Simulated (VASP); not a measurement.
A 63-atom supercell of Si (diamond) holds As on the Si site with a neighbouring Si vacancy in charge state +1. Its atoms are relaxed with PBE for each of two spin states, with a total moment of 0 (no spin polarisation) and 2 μB. The energies compared are single-point HSE06 values at these PBE geometries. Method: HSE06 screened hybrid, VASP's PBE PAW potentials (set 64) (plane waves; VASP 6.6.1). Settings: PREC = Normal, LREAL = Auto, ISYM = 0, NELECT = 252.0, EDIFF = 1E-5, 400 eV cut-off, 1×1×1 Γ-centred mesh, Gaussian smearing of 0.050 eV, potentials Si As.

The cell is charged, with a uniform compensating background. The supercell is sampled at Γ alone, which is coarse: total energies, pressure and levels can be off, energies of defects by several tenths of an eV.

Problem. Which spin state lies lower, and by how much?

Solution. The state with 0 μB lies lower, by 0.34 eV.

The cell is a supercell with a defect, built from Si (diamond). The cell's shape and the atoms' positions come from PBE, and the atoms aren't relaxed again with HSE06.
